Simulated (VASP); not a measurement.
Computed with PBEsol GGA, VASP's PBE PAW potentials (set 64) (plane waves; VASP 6.6.1).

VASP ran on this input.

### KPOINTS
```
Automatic
0
G
11 11 6
```

INCAR:
```
# general
SYSTEM  =  BN
PREC    =  Accurate
ENCUT   =  520   # plane-wave cut-off (eV)
LREAL   =  .False.   # projection in real space or not
LASPH   =  .True.

# electronic loop
EDIFF   =  1E-6   # SCF stop (eV)
NELM    =  100   # most electronic steps
ALGO    =  Normal

# smearing
ISMEAR  =  0   # Gaussian
SIGMA   =  0.05

# functional
GGA     =  PS

# ions
IBRION  =  2
NSW     =  60
ISIF    =  3   # ions, shape and volume
EDIFFG  =  -0.01

# output
LWAVE   =  .False.
LCHARG  =  .False.
```

File POSCAR:
```
BN
1
    2.5422387812    -0.0000000000    -0.0000000000
   -1.2711193906     2.2016431635     0.0000000000
    0.0000000000     0.0000000000     4.2043446213
B N
2 2
Direct
  0.3333330000   0.6666670000   0.0002880991
  0.6666670000   0.3333330000   0.5002880991
  0.3333330000   0.6666670000   0.3747119009
  0.6666670000   0.3333330000   0.8747119009
```

POTCAR, in this order: B N (PBE.64 set). Program: vasp_std.

The run wrote:

OUTCAR:
```
 ion  position               nearest neighbor table
   1  0.333  0.667  0.000-   4 1.56   4 1.56   4 1.56   3 1.57
   2  0.667  0.333  0.500-   3 1.56   3 1.56   3 1.56   4 1.57
   3  0.333  0.667  0.375-   2 1.56   2 1.56   2 1.56   1 1.57
   4  0.667  0.333  0.875-   1 1.56   1 1.56   1 1.56   2 1.57
  LATTYP: Found a hexagonal cell.
 ALAT       =     2.5422387812
 C/A-ratio  =     1.6537961156
 Subroutine PRICEL returns:
 Original cell was already a primitive cell.
 Subroutine GETGRP returns: Found 12 space group operations
The static configuration has the point symmetry C_3v.
 The point group associated with its full space group is C_6v.
The dynamic configuration has the point symmetry C_3v.
 Subroutine INISYM returns: Found 12 space group operations
 Subroutine IBZKPT returns following result:
 Found     64 irreducible k-points:

 Following reciprocal coordinates:
            Coordinates               Weight
  0.000000  0.000000  0.000000      1.000000
  0.090909  0.000000  0.000000      6.000000
  0.181818  0.000000  0.000000      6.000000
  0.272727  0.000000  0.000000      6.000000
  0.363636  0.000000  0.000000      6.000000
  0.454545  0.000000  0.000000      6.000000
  0.090909  0.090909  0.000000      6.000000
  0.181818  0.090909  0.000000     12.000000
  0.272727  0.090909  0.000000     12.000000
  0.363636  0.090909  0.000000     12.000000
  0.454545  0.090909  0.000000      6.000000
  0.181818  0.181818  0.000000      6.000000
  0.272727  0.181818  0.000000     12.000000
  0.363636  0.181818  0.000000     12.000000
  0.272727  0.272727  0.000000      6.000000
  0.363636  0.272727  0.000000      6.000000
  0.000000  0.000000  0.166667      2.000000
  0.090909  0.000000  0.166667     12.000000
  0.181818  0.000000  0.166667     12.000000
  0.272727  0.000000  0.166667     12.000000
  0.363636  0.000000  0.166667     12.000000
  0.454545  0.000000  0.166667     12.000000
  0.090909  0.090909  0.166667     12.000000
  0.181818  0.090909  0.166667     24.000000
  0.272727  0.090909  0.166667     24.000000
  0.363636  0.090909  0.166667     24.000000
  0.454545  0.090909  0.166667     12.000000
  0.181818  0.181818  0.166667     12.000000
  0.272727  0.181818  0.166667     24.000000
  0.363636  0.181818  0.166667     24.000000
  0.272727  0.272727  0.166667     12.000000
  0.363636  0.272727  0.166667     12.000000
  0.000000  0.000000  0.333333      2.000000
  0.090909  0.000000  0.333333     12.000000
  0.181818  0.000000  0.333333     12.000000
  0.272727  0.000000  0.333333     12.000000
  0.363636  0.000000  0.333333     12.000000
  0.454545  0.000000  0.333333     12.000000
  0.090909  0.090909  0.333333     12.000000
  0.181818  0.090909  0.333333     24.000000
   k-points           NKPTS =     64   k-points in BZ     NKDIM =     64   number of bands    NBANDS=     12
   number of dos      NEDOS =    301   number of ions     NIONS =      4
   total plane-waves  NPLWV =  12800
   dimension x,y,z NGX =    20 NGY =   20 NGZ =   32
   dimension x,y,z NGXF=    40 NGYF=   40 NGZF=   64
   ions per type =               2   2
   PREC   = accura    normal or accurate (medium, high low for compatibility)
   ISTART =      0    job   : 0-new  1-cont  2-samecut
   ICHARG =      2    charge: 1-file 2-atom 10-const
   ISPIN  =      1    spin polarized calculation?
   LNONCOLLINEAR =      F non collinear calculations
   LSORBIT =      F    spin-orbit coupling
   INIWAV =      1    electr: 0-lowe 1-rand  2-diag
   ENCUT  =  520.0 eV  38.22 Ry    6.18 a.u.   4.73  4.73  7.82*2*pi/ulx,y,z
   NELM   =    100;   NELMIN=  2; NELMDL= -5     # of ELM steps
...
```

OSZICAR:
```
       N       E                     dE             d eps       ncg     rms          rms(c)
DAV:   1     0.458869348209E+02    0.45887E+02   -0.87555E+03  1544   0.130E+03
DAV:   2    -0.361318009995E+02   -0.82019E+02   -0.76250E+02  2140   0.271E+02
DAV:   3    -0.385275756319E+02   -0.23958E+01   -0.23874E+01  2040   0.466E+01
DAV:   4    -0.385409819723E+02   -0.13406E-01   -0.13399E-01  1892   0.356E+00
DAV:   5    -0.385411294975E+02   -0.14753E-03   -0.14748E-03  1992   0.354E-01    0.931E+00
DAV:   6    -0.368362430429E+02    0.17049E+01   -0.43571E+00  1888   0.172E+01    0.456E+00
DAV:   7    -0.366681926646E+02    0.16805E+00   -0.22519E-01  1872   0.452E+00    0.266E+00
DAV:   8    -0.366266038932E+02    0.41589E-01   -0.68539E-02  1736   0.231E+00    0.212E-01
DAV:   9    -0.366257977246E+02    0.80617E-03   -0.21048E-03  2020   0.467E-01    0.115E-01
DAV:  10    -0.366258626020E+02   -0.64877E-04   -0.20037E-04  1824   0.139E-01    0.216E-02
DAV:  11    -0.366258612565E+02    0.13455E-05   -0.36910E-05  1984   0.525E-02    0.106E-02
DAV:  12    -0.366258617958E+02   -0.53937E-06   -0.39206E-06  1860   0.196E-02
   1 F= -.36625862E+02 E0= -.36625862E+02  d E =-.366259E+02
```

OUTCAR:
```
------------------------ aborting loop because EDIFF is reached ----------------------------------------
  FORCE on cell =-STRESS in cart. coord.  units (eV):
  Direction    XX          YY          ZZ          XY          YZ          ZX
  --------------------------------------------------------------------------------------
  Total        0.0103334      0.0103334      0.0347970     -0.0000000      0.0000000      0.0000000
  in kB        0.7035481      0.7035480      2.3691379     -0.0000000      0.0000000      0.0000000
  external PRESSURE =       1.2587446 kB  Pullay stress =       0.0000000 kB
  volume of cell :       23.53
      direct lattice vectors                 reciprocal lattice vectors
     2.542238781  0.000000000  0.000000000     0.393354081  0.227103106  0.000000000
    -1.271119391  2.201643163  0.000000000     0.000000000  0.454206211  0.000000000
     0.000000000  0.000000000  4.204344621     0.000000000  0.000000000  0.237849199
  FREE ENERGIE OF THE ION-ELECTRON SYSTEM (eV)
  ---------------------------------------------------
  free  energy   TOTEN  =       -36.6258617958 eV

  energy  without entropy=      -36.6258617958  energy(sigma->0) =      -36.62586180

 reached required accuracy - stopping structural energy minimisation
```
(Selected blocks of OUTCAR.)

**OUTCAR**
```
 val. band max:        7.5746425784   @ k =   0.0000   0.0000   0.0000

 cond. band min:      12.6940089770   @ k =   0.3636   0.2727   0.0000


 Fermi energy:         7.8666525979

 k-point     1 :       0.0000    0.0000    0.0000
  band No.  band energies     occupation
      1     -12.9057      2.00000
      2      -8.6808      2.00000
      3      -3.4800      2.00000
      4       5.4273      2.00000
      5       5.4274      2.00000
      6       7.2908      2.00000
      7       7.5746      2.00000
      8       7.5746      2.00000
      9      15.8951      0.00000
     10      15.8952      0.00000
     11      16.1458      0.00000
     12      17.0985      0.00000

 k-point     2 :       0.0909    0.0000    0.0000
  band No.  band energies     occupation
      1     -12.7243      2.00000
      2      -8.5413      2.00000
      3      -3.3004      2.00000
      4       4.6044      2.00000
      5       5.0893      2.00000
      6       6.8940      2.00000
      7       7.1131      2.00000
      8       7.3859      2.00000
      9      15.5963      0.00000
     10      16.2563      0.00000
     11      16.4424      0.00000
     12      17.6714      0.00000

 k-point     3 :       0.1818    0.0000    0.0000
  band No.  band energies     occupation
      1     -12.1867      2.00000
      2      -8.1458      2.00000
      3      -2.7696      2.00000
      4       2.6902      2.00000
      5       4.3275      2.00000
      6       5.2648      2.00000
      7       6.5711      2.00000
      8       6.8815      2.00000
      9      15.1194      0.00000
     10      16.8486      0.00000
     11      17.0692      0.00000
     12      18.4896      0.00000

 k-point     4 :       0.2727    0.0000    0.0000
  band No.  band energies     occupation
      1     -11.3178      2.00000
      2      -7.5900      2.00000
      3      -1.9196      2.00000
      4       0.5280      2.00000
      5       3.2978      2.00000
      6       3.5239      2.00000
...
```

The structure was generated: BN was put into the wurtzite type (P6_3mc), which need not be its known phase. It was relaxed first. The start is the result of an earlier pass. The band edges are read on the k-mesh, which misses K (1/3, 1/3, 0), near which the conduction band has its minimum, so the gap between them is somewhat too wide.
